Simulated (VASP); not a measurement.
VASP 6.6.1, r²SCAN single-point calculation, SrZrO$_{3}$ (strained cubic perovskite)

INCAR

```
METAGGA = R2SCAN
LWAVE = .FALSE.
IBRION = -1
SIGMA = 0.01
NSW = 0
LCHARG = .FALSE.
ALGO = Normal
ISIF = 2
LASPH = .TRUE.
ISMEAR = 0
NELM = 120
LREAL = .FALSE.
EDIFF = 1E-7
ENCUT = 520
PREC = Accurate
NBANDS = 28
```

KPOINTS

```
KPOINTS created by Atomic Simulation Environment
0
Gamma
6 6 6
0 0 0
```

KPOINTS_OPT

```
special points
4
Reciprocal
0.0000000000 0.0000000000 0.0000000000 1
0.0000000000 0.5000000000 0.0000000000 1
0.5000000000 0.5000000000 0.0000000000 1
0.5000000000 0.5000000000 0.5000000000 1
```

POSCAR

```
Sr Zr O
 1.0000000000000000
     4.2306209468000002    0.0000000000000000    0.0000000000000000
     0.0000000000000000    4.2306209468000002    0.0000000000000000
     0.0000000000000000    0.0000000000000000    4.1114946010000004
 Sr  Zr  O
   1   1   3
Cartesian
  0.0000000000000000  0.0000000000000000  0.0000000000000000
  2.1153104734000001  2.1153104734000001  2.0557473005000002
  2.1153104734000001  2.1153104734000001  0.0000000000000000
  2.1153104734000001  0.0000000000000000  2.0557473005000002
  0.0000000000000000  2.1153104734000001  2.0557473005000002
```

VASP ran with the recommended PBE PAW datasets (40 valence electrons in the cell).

Command

```
mpirun -np 1 vasp_std
```

OSZICAR

```
N       E                     dE             d eps       ncg     rms          rms(c)
DAV:   1     0.265666963300E+03    0.26567E+03   -0.22755E+04  2240   0.145E+03
DAV:   2    -0.735432770917E+02   -0.33921E+03   -0.32932E+03  2784   0.365E+02
DAV:   3    -0.955604374847E+02   -0.22017E+02   -0.21930E+02  3820   0.829E+01
DAV:   4    -0.961587904953E+02   -0.59835E+00   -0.59722E+00  3220   0.114E+01
DAV:   5    -0.961710856032E+02   -0.12295E-01   -0.12292E-01  3256   0.136E+00    0.303E+01
DAV:   6    -0.731607756982E+02    0.23010E+02   -0.23474E+01  3164   0.329E+01    0.122E+01
DAV:   7    -0.735109346370E+02   -0.35016E+00   -0.17414E+00  2964   0.766E+00    0.686E+00
DAV:   8    -0.736330155877E+02   -0.12208E+00   -0.89322E-01  2460   0.614E+00    0.212E+00
DAV:   9    -0.735663662438E+02    0.66649E-01   -0.23419E-01  2756   0.268E+00    0.496E-01
DAV:  10    -0.735664693560E+02   -0.10311E-03   -0.15478E-02  3204   0.656E-01    0.213E-01
DAV:  11    -0.735673815328E+02   -0.91218E-03   -0.55031E-03  2864   0.435E-01    0.190E-01
DAV:  12    -0.735671386537E+02    0.24288E-03   -0.66080E-04  2744   0.158E-01    0.691E-02
DAV:  13    -0.735670886891E+02    0.49965E-04   -0.20390E-04  2904   0.846E-02    0.130E-02
DAV:  14    -0.735670878426E+02    0.84648E-06   -0.24603E-05  3068   0.280E-02    0.657E-03
DAV:  15    -0.735670879586E+02   -0.11605E-06   -0.12347E-06  3328   0.665E-03    0.273E-03
DAV:  16    -0.735670878137E+02    0.14498E-06   -0.50907E-08  2200   0.169E-03    0.622E-04
DAV:  17    -0.735670877567E+02    0.56954E-07   -0.17981E-08  1524   0.806E-04
   1 F= -.73567088E+02 E0= -.73567088E+02  d E =-.140893-101
       N       E                     dE             ncg
DAV:   1     0.258360882801E+04   -0.39511E+04      224
DAV:   2     0.128148651057E+04   -0.13021E+04      264
DAV:   3     0.119594216542E+04   -0.85544E+02      368
DAV:   4     0.119375959228E+04   -0.21826E+01      320
DAV:   5     0.119370615060E+04   -0.53442E-01      316
DAV:   6     0.119370453636E+04   -0.16142E-02      336
DAV:   7     0.119370452315E+04   -0.13214E-04      324
DAV:   8     0.119370452267E+04   -0.48335E-06      312
DAV:   9     0.119370452266E+04   -0.35350E-08      220
```

From OUTCAR

```
k-points           NKPTS =     40   k-points in BZ     NKDIM =     40   number of bands    NBANDS=     28

   NELECT =      40.0000    total number of electrons

   dimension x,y,z NGX =    32 NGY =   32 NGZ =   32
   dimension x,y,z NGXF=    64 NGYF=   64 NGZF=   64

  energy-cutoff  :      520.00
  volume of cell :       73.59
      direct lattice vectors                 reciprocal lattice vectors
     4.230620947  0.000000000  0.000000000     0.236371921  0.000000000  0.000000000
     0.000000000  4.230620947  0.000000000     0.000000000  0.236371921  0.000000000
     0.000000000  0.000000000  4.111494601     0.000000000  0.000000000  0.243220555

 k-points in reciprocal lattice and weights: KPOINTS created by Atomic Simulation Env
   0.00000000  0.00000000  0.00000000       0.005
   0.16666667  0.00000000  0.00000000       0.019
   0.33333333  0.00000000  0.00000000       0.019
   0.50000000  0.00000000  0.00000000       0.009
   0.16666667  0.16666667  0.00000000       0.019
   0.33333333  0.16666667  0.00000000       0.037
   0.50000000  0.16666667  0.00000000       0.019
   0.33333333  0.33333333  0.00000000       0.019
   ...

 E-fermi :   3.3877

 k-point     1 :       0.0000    0.0000    0.0000
  band No.  band energies     occupation
      1     -45.3171      2.00000
      2     -31.4920      2.00000
      3     -22.7867      2.00000
      4     -22.7391      2.00000
      5     -22.7391      2.00000
      6     -14.3061      2.00000
      7     -13.9421      2.00000
      8     -13.8227      2.00000
      9     -12.8202      2.00000
     10     -12.8202      2.00000
     11     -12.7995      2.00000
     12       1.3212      2.00000
     13       1.3212      2.00000
     14       1.5143      2.00000
     15       2.2101      2.00000
     16       2.2101      2.00000
     17       2.3075      2.00000
     18       2.8514      2.00000
     19       2.8514      2.00000
     20       2.9137      2.00000
     21       6.9520      0.00000
     22       7.0713      0.00000
     23       7.0713      0.00000
     24       8.3376      0.00000
     25       8.6090      0.00000
     26       8.7992      0.00000
     27      10.9965      0.00000
     28      11.3848      0.00000

 k-point     2 :       0.1667    0.0000    0.0000
  band No.  band energies     occupation
      1     -45.3163      2.00000
      2     -31.4906      2.00000
      3     -22.8051      2.00000
      4     -22.7852      2.00000
      5     -22.7375      2.00000
      6     -14.3500      2.00000
      7     -13.9145      2.00000
      8     -13.6692      2.00000
      9     -12.8174      2.00000
     10     -12.7963      2.00000
     11     -12.7098      2.00000
     12       1.0107      2.00000
     13       1.2870      2.00000
     14       1.4710      2.00000
     15       1.9927      2.00000
     16       2.0489      2.00000
     17       2.0912      2.00000
     18       2.1429      2.00000
     19       2.7861      2.00000
     20       2.8545      2.00000
     21       7.1545      0.00000
     22       7.5048      0.00000
     23       7.6108      0.00000
     24       8.8371      0.00000
     25       8.9996      0.00000
     26       9.1553      0.00000
     27      11.2460      0.00000
     28      11.6006      0.00000

 k-point     3 :       0.3333    0.0000    0.0000
  band No.  band energies     occupation
      1     -45.3146      2.00000
      2     -31.4877      2.00000
      3     -22.9315      2.00000
      4     -22.7822      2.00000
      5     -22.7344      2.00000
      6     -14.4805      2.00000
      7     -13.9165      2.00000
      8     -13.2019      2.00000
      9     -12.8118      2.00000
     10     -12.7901      2.00000
     11     -12.5253      2.00000
     12       0.0844      2.00000
     13       1.2389      2.00000
     14       1.3339      2.00000
     15       1.3937      2.00000
     16       1.5775      2.00000
     17       1.6967      2.00000
     18       1.7816      2.00000
     19       2.7185      2.00000
     20       2.7876      2.00000
     21       7.3409      0.00000
     22       8.6429      0.00000
     23       8.7145      0.00000
     24       9.6010      0.00000
     25       9.7774      0.00000
     26      10.3873      0.00000
     27      11.1651      0.00000
     28      11.3061      0.00000

 k-point     4 :       0.5000    0.0000    0.0000
  band No.  band energies     occupation
      1     -45.3138      2.00000
      2     -31.4863      2.00000
      3     -22.9921      2.00000
      4     -22.7807      2.00000
      5     -22.7328      2.00000
      6     -14.5459      2.00000
      7     -13.9161      2.00000
      8     -12.9424      2.00000
      9     -12.8090      2.00000
     10     -12.7869      2.00000
     11     -12.4449      2.00000
     12      -0.4671      2.00000
     13       1.1120      2.00000
     14       1.2929      2.00000
     15       1.3136      2.00000
     16       1.3784      2.00000
     17       1.4986      2.00000
     18       1.6553      2.00000
     19       2.6967      2.00000
     20       2.7646      2.00000
     21       7.4472      0.00000
     22       9.3069      0.00000
     23       9.3420      0.00000
     24       9.9977      0.00000
     25      10.1566      0.00000
     26      10.9419      0.00000
     27      11.1354      0.00000
     28      11.7739      0.00000

 k-point     5 :       0.1667    0.1667    0.0000
  band No.  band energies     occupation
      1     -45.3155      2.00000
      2     -31.4891      2.00000
      3     -22.8045      2.00000
      4     -22.8033      2.00000
      5     -22.7838      2.00000
      6     -14.3365      2.00000
      7     -13.7705      2.00000
      8     -13.6987      2.00000
      9     -12.7927      2.00000
     10     -12.7385      2.00000
     11     -12.6732      2.00000
     12       0.8093      2.00000
     13       1.1019      2.00000
     14       1.4204      2.00000
     15       1.4976      2.00000
     16       1.9140      2.00000
     17       2.0668      2.00000
     18       2.1298      2.00000
     19       2.4309      2.00000
     20       2.7705      2.00000
     21       7.6527      0.00000
     22       7.7100      0.00000
     23       7.8482      0.00000
     24       9.2752      0.00000
     25       9.3949      0.00000
     26       9.4790      0.00000
     27      11.5824      0.00000
     28      11.7898      0.00000

 k-point     6 :       0.3333    0.1667    0.0000
  band No.  band energies     occupation
      1     -45.3138      2.00000
      2     -31.4861      2.00000
      3     -22.9309      2.00000
      4     -22.8015      2.00000
      5     -22.7808      2.00000
      6     -14.3911      2.00000
      7     -13.7854      2.00000
      8     -13.3445      2.00000
      9     -12.7855      2.00000
     10     -12.6634      2.00000
     11     -12.5222      2.00000
     12       0.0680      2.00000
     13       0.5501      2.00000
     14       1.1367      2.00000
     15       1.3254      2.00000
     16       1.5696      2.00000
     17       1.5907      2.00000
     18       2.1130      2.00000
     19       2.4070      2.00000
     20       2.6780      2.00000
     21       7.8397      0.00000
     22       8.7392      0.00000
     23       8.7524      0.00000
     24      10.0115      0.00000
     25      10.1033      0.00000
     26      10.5544      0.00000
     27      11.3650      0.00000
     28      11.8142      0.00000

 k-point     7 :       0.5000    0.1667    0.0000
  band No.  band energies     occupation
      1     -45.3130      2.00000
      2     -31.4846      2.00000
      3     -22.9918      2.00000
      4     -22.8003      2.00000
      5     -22.7793      2.00000
      6     -14.4328      2.00000
      7     -13.7947      2.00000
      8     -13.1715      2.00000
      9     -12.7819      2.00000
     10     -12.5869      2.00000
     11     -12.4508      2.00000
     12      -0.4714      2.00000
     13       0.3230      2.00000
     14       1.0846      2.00000
     15       1.2947      2.00000
     16       1.3943      2.00000
     17       1.4687      2.00000
     18       2.1130      2.00000
     19       2.3499      2.00000
     20       2.6494      2.00000
     21       7.9299      0.00000
     22       9.3399      0.00000
     23       9.3423      0.00000
     24      10.3838      0.00000
     25      10.4965      0.00000
     26      11.0789      0.00000
     27      11.2666      0.00000
     28      11.8935      0.00000

 ...

  Total       -3.0532124     -3.0532124      0.1878515      0.0000000      0.0000000      0.0000000
  in kB      -66.4751985    -66.4751985      4.0899436      0.0000000      0.0000000      0.0000000
  external PRESSURE =     -42.9534844 kB  Pullay stress =       0.0000000 kB

 POSITION                                       TOTAL-FORCE (eV/Angst)
 -----------------------------------------------------------------------------------
      0.00000      0.00000      0.00000         0.000000      0.000000      0.000000
      2.11531      2.11531      2.05575         0.000000      0.000000      0.000000
      2.11531      2.11531      0.00000         0.000000      0.000000      0.000000
      2.11531      0.00000      2.05575         0.000000      0.000000      0.000000
      0.00000      2.11531      2.05575         0.000000      0.000000      0.000000
 -----------------------------------------------------------------------------------
    total drift:                                0.000000     -0.000000     -0.000000

  FREE ENERGIE OF THE ION-ELECTRON SYSTEM (eV)
  ---------------------------------------------------
  free  energy   TOTEN  =       -73.5670877567 eV

  energy  without entropy=      -73.5670877567  energy(sigma->0) =      -73.56708776
```

```
gap between bands v and c : 3.71 eV
least direct gap          : 4.04 eV
pressure                  : -4.3 GPa
```

Band v is the last that the valence electrons fill when counted band by band, and c is the next.

The run took about 2.7 min on one core of a shared host (Intel Xeon Platinum 8488C) and held 0.26 GiB at most.
